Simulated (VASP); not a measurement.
A 63-atom supercell of MgO (rock salt) holds O vacancy in charge state +1. Two spin states are compared, with the total moment held at 1 and at 3 μB. Each has its own geometry, relaxed with PBE and kept fixed in the HSE06 run that gives its energy. Method: HSE06 screened hybrid, VASP's PBE PAW potentials (set 64) (plane waves; VASP). Run with PREC = Normal, LREAL = Auto, ISYM = 0, NELECT = 249.0, EDIFF = 1E-5, 400 eV cut-off, 1×1×1 Γ-centred mesh, Gaussian smearing of 0.050 eV, potentials Mg O.

The cell is charged, with a uniform compensating background. The supercell is sampled at Γ alone, which is coarse: total energies, pressure and levels can be off, energies of defects by several tenths of an eV.

### Question
Which spin state lies lower, and by how much?

### Answer
The state with 1 μB lies lower, by 6.30 eV.

The cell is a supercell with a defect, built from MgO (rock salt). The cell's shape and the atoms' positions come from PBE relaxations.
